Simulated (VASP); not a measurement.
Computed with PBEsol GGA, VASP's PBE PAW potentials (set 64) (plane waves; VASP).

VASP ran on this input.

KPOINTS:
```
Automatic mesh
0
Gamma
10 10 10
0 0 0
```

### INCAR
```
LMAXMIX = 6
NSW = 40   ! most ionic steps
SIGMA = 0.1
LWAVE = .False.
PREC = Accurate
SYSTEM = HgSe
ISIF = 3   ! ions, shape and volume
LREAL = .False.   ! projection in real space or not
EDIFF = 1E-6
LCHARG = .False.
IBRION = 2
ENCUT = 500   ! plane-wave cut-off (eV)
NELM = 100   ! most electronic steps
GGA = PS   ! PBEsol
EDIFFG = -0.02   ! ionic stop
ALGO = Normal   ! blocked Davidson
LASPH = .True.
ISMEAR = 1
```

POSCAR:
```
HgSe
1
    0.0000000000     3.0729425260     3.0729425260
    3.0729425260     0.0000000000     3.0729425260
    3.0729425260     3.0729425260     0.0000000000
Hg Se
1 1
Direct
  0.0000000000   0.0000000000   0.0000000000
  0.2500000000   0.2500000000   0.2500000000
```

POTCAR, in this order: Hg Se (PBE.64 set). Program: vasp_std.

Unless said otherwise, spin-orbit coupling is left out, though it shifts the bands of the heavy elements here.

### Question
What does the run give for the energy per atom (σ→0), band gap (on the k-mesh)?

### Answer

The energy per atom (σ→0) is -2.405 eV/atom and the band gap (on the k-mesh) is none (metal, semimetal or under 0.01 eV).

### OSZICAR
```
...
DAV:   7    -0.481303266966E+01    0.11843E-01   -0.12967E-01  1302   0.302E+00    0.271E+00
DAV:   8    -0.481068988146E+01    0.23428E-02   -0.16978E-02  1267   0.190E+00    0.213E-01
DAV:   9    -0.481038180199E+01    0.30808E-03   -0.21843E-03  1412   0.754E-01    0.683E-02
DAV:  10    -0.481037260864E+01    0.91933E-05   -0.16078E-04  1302   0.165E-01    0.302E-02
DAV:  11    -0.481037955044E+01   -0.69418E-05   -0.46531E-05  1312   0.884E-02    0.213E-02
DAV:  12    -0.481037789684E+01    0.16536E-05   -0.83450E-06  1322   0.424E-02    0.632E-03
DAV:  13    -0.481037792563E+01   -0.28794E-07   -0.65695E-07   646   0.615E-03
   1 F= -.48103779E+01 E0= -.48104462E+01  d E =-.481038E+01
```

The structure was generated: HgSe was put into the zinc blende type (F-43m), which need not be its known phase. It was relaxed first, which changed the volume by +18 %.
